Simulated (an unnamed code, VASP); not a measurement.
# InAs in two plane-wave programs, part 2 of 2

One calculation is typed for both programs; each brings its own data sets. How far apart do they land? Of the first pair: The structure shown is the start of the unnamed-code relaxation below; VASP solves that cell, so the two are compared at the walk's first step.

VASP 6.6.1 and the unnamed code.

So far. Step 3 (VASP: single point, PBE, start cell, pair 1): The run ends at a pressure of 0.06 GPa, with forces up to 0.13 eV/Å. Step 6 (VASP: single point, PBE, relaxed cell, pair 2): The run ends at a pressure of 0.00 GPa, with forces up to 0.0068 eV/Å.

### Step 7. Side by side

What differs besides the data sets and the points named for the pairs above, as far as they apply: the data sets hold 28 valence electrons in the unnamed code (on its PAW soft_1 files) and 18 in VASP. Total energies have different zeros and are not compared.

Compared:

```csv
quantity,unnamed code,VASP,difference
gap on the k mesh (eV),0.790,0.780,+0.009
```

The largest component of a force difference here is 3 meV/Å. A gap on the mesh is an upper bound, since the band edges may lie between its points. Where the cell holds vacuum, a pressure given here is an average over it and none of the material.

### Step 8. The unnamed code: relaxation, PBE

This run makes the geometry at which the two programs are then compared.

The structure compared here is the end of the unnamed-code relaxation.

input.yaml

```yaml
crystal:
  lattice:
    - [4.3603600456, 0.0, 0.0]
    - [-2.1801800228, 3.7761825691, 0.0]
    - [0.0, 0.0, 25.0]
  atoms:
    - { symbol: In, position: [0.3333333333, 0.6666666667, 0.4131041038] }
    - { symbol: As, position: [0.6666666667, 0.3333333333, 0.3868958962] }
  periodic: [true, true, false]
kpoints:
  mp_grid: { grid: [9, 9, 1] }
hamiltonian:
  xc: pbe
  pseudopotentials: { kind: paw, paw: { folder: soft_1 } }
scf:
  occupations: { method: fixed }
output:
  forces: true
  stress: true
  eigenvalues: true
  write_density: true
  write_potential: true
  elf: true
  volumetric_format: npy
relax:
  adjacent_minimum: "off"
  f_tol: 0.001
  max_steps: 60
  cell: { stress_2d_tol: 0.002 }
```

Command:

```
dft run input.yaml --threads 8 --pin off --max-ram 16384MiB --backend cpu --events-out ev --progress --plain --runs-dir out
```

Numbers of over 12 decimals in the logs are rounded to 6 here.

The program printed:

```text
[...]
Crystal: 2 atoms, lattice volume = 411.638 Å³
Basis set: ecut = 420 eV, 8081 PW (Γ), exchange–correlation on 60×60×360 points (8 copies of the dense FFT grid, shifted against one another)
Bands: 18, of which v1, the nominal top of the filled ones, is band 14 counted from 1 (13 counted from 0)
Symmetry: 6 space group operations
[...]
k-points: 12 of 81 (time reversal used)
[...]
° read free of the cell's end (the report's vacuum.weakly_bound_levels)
--- Relaxed structure (3 steps of the walk, 3 accepted, 1 SCFs on fresh bases) ---
[...]
cell:  # Å, volume = 411.7309 Å³
    - [4.360853, 0, 0]
    - [-2.180426, 3.776609, 0]
    - [0, 0, 25.0]
  atoms:
    - { symbol: In, position: [0.333333, 0.666667, 0.413127] }
    - { symbol: As, position: [0.666667, 0.333333, 0.386873] }
[key lines of the parts left out:]
SCF converged after 7 iterations
Free energy (F): -10453.740447 eV
Fermi energy:    -5.039181 eV
P = ½ c Tr σ = 0.0012 N/m
```

Elapsed: 4.1 s, on 8 threads of Intel Xeon Platinum 8581C at 2.30GHz (Emerald Rapids), shared host; peak memory 0.95 GiB.

### Step 9. VASP: single point, PBE, relaxed cell, pair 3

The same cell, functional and mesh now go to VASP, with its own data sets.

INCAR

```
SYSTEM = InAs
PREC = Accurate
ENCUT = 400
EDIFF = 1E-06
NELM = 120
ISMEAR = 0
SIGMA = 0.01
LREAL = .FALSE.
ALGO = Normal
GGA = PE
NBANDS = 15
LORBIT = 11
LWAVE = .FALSE.
LCHARG = .FALSE.
ISIF = 2
LDIPOL = .TRUE.
IDIPOL = 3
DIPOL = 0.5 0.5 0.4
LVHAR = .TRUE.
LASPH = .TRUE.
GGA_COMPAT = .FALSE.
EFERMI = MIDGAP
NELMDL = -8
KPAR = 2
```

POSCAR

```
InAs
1.0
    4.3608525698      0.0000000000      0.0000000000
   -2.1804262849      3.7766091076      0.0000000000
    0.0000000000      0.0000000000     25.0000000000
In As
1 1
Direct
    0.3333333333      0.6666666667      0.4131271892
    0.6666666667      0.3333333333      0.3868728108
```

KPOINTS

```
Automatic mesh
0
Gamma
9 9 1
0 0 0
```

The projector-augmented-wave data sets are In_d and As (PBE family, release 64).

Command:

```
mpirun -np 2 vasp_std
```

The program printed:

```text
[... set-up lines as in an earlier step ...]
 entering main loop
       N       E                     dE             d eps       ncg     rms          rms(c)
DAV:   1     0.886175898950E+02    0.88618E+02   -0.58854E+03   456   0.663E+02
DAV:   2     0.605352060978E+00   -0.88012E+02   -0.87020E+02   430   0.202E+02
DAV:   3    -0.712068769672E+01   -0.77260E+01   -0.76827E+01   466   0.639E+01
DAV:   4    -0.735904705470E+01   -0.23836E+00   -0.23792E+00   488   0.145E+01
[...]
DAV:  22    -0.691700097944E+01   -0.15966E-04   -0.56062E-07   358   0.234E-03    0.750E-04
DAV:  23    -0.691701074210E+01   -0.97627E-05   -0.46046E-07   324   0.184E-03    0.272E-04
DAV:  24    -0.691701171818E+01   -0.97607E-06   -0.17471E-08   369   0.542E-04
   1 F= -.69170117E+01 E0= -.69170117E+01  d E =0.000000E+00
```

From OUTCAR (step 9):

```text
  Total        0.0074515      0.0074515     -0.0167076      0.0000000      0.0000000      0.0000000
  in kB        0.0289964      0.0289964     -0.0650146      0.0000000      0.0000000      0.0000000
  external PRESSURE =      -0.0023406 kB  Pullay stress =       0.0000000 kB

 POSITION                                       TOTAL-FORCE (eV/Angst)
 -----------------------------------------------------------------------------------
     -0.00000      2.51774     10.32818         0.000000     -0.000000      0.003333
      2.18043      1.25887      9.67182        -0.000000      0.000000     -0.003333
 -----------------------------------------------------------------------------------
    total drift:                               -0.000001      0.000000      0.000634

  FREE ENERGIE OF THE ION-ELECTRON SYSTEM (eV)
  ---------------------------------------------------
  free  energy   TOTEN  =        -6.9170117182 eV

  energy  without entropy=       -6.9170117182  energy(sigma->0) =       -6.91701172

[... 1 part as in an earlier step ...]

[... 2 further parts left out ...]
[key lines of the parts left out:]
E-fermi :  -3.4321
```

The run ends at a pressure of 0.00 GPa, with forces up to 0.0033 eV/Å.

### Step 10. Differences

What differs besides the data sets and the points named for the pairs above, as far as they apply: fixed occupations in the unnamed code, narrow Gaussian smearing in VASP; the data sets hold 28 valence electrons in the unnamed code (on its PAW soft_1 files) and 18 in VASP; the cutoff is 420 eV in the unnamed code and 400 eV in VASP. Total energies have different zeros and are not compared.

The two programs side by side:

```csv
quantity,unnamed code,VASP,difference
gap on the k mesh (eV),0.791,0.782,+0.009
```

The largest component of a force difference here is 3 meV/Å. A gap on the mesh is an upper bound, since the band edges may lie between its points. Where the cell holds vacuum, a pressure given here is an average over it and none of the material.

### Step 11. Summary of results

```yaml
r_m_s_force_difference_single_point_pbe_start_cell_pair_1: 1.2 meV/Å
difference_in_gap_on_the_k_mesh_single_point_pbe_relaxed_cell_pair_2: 0.0091 eV
difference_in_gap_on_the_k_mesh_single_point_pbe_relaxed_cell_pair_3: 0.0090 eV
```

The difference in gap on the k mesh is 0.0091 eV (single point, PBE, relaxed cell, pair 2), within the 0.08 eV picked in this series as the mark of a large difference. The data sets hold unlike numbers of valence electrons (28 in the unnamed code and 18 in VASP), so part of the differences may come from the potentials. Such differences can come from data sets, numerical settings and the points named under the comparisons, not from the functional's error against experiment.

[Lines on the potential files, build, host, timing and source positions are cut from VASP's logs without a mark.]

[Logs are printed without paths, hosts, clocks, repeated set-up lines and the standing remarks that a program may print on its own settings, such as how far it seeks lower states.]

[Hosts, paths, dates, database ids (printed as entryN), source tags and the programs' standing remarks are cut or masked in the printed files.]

[VASP runs that did not converge can be left out without a line of their own.]
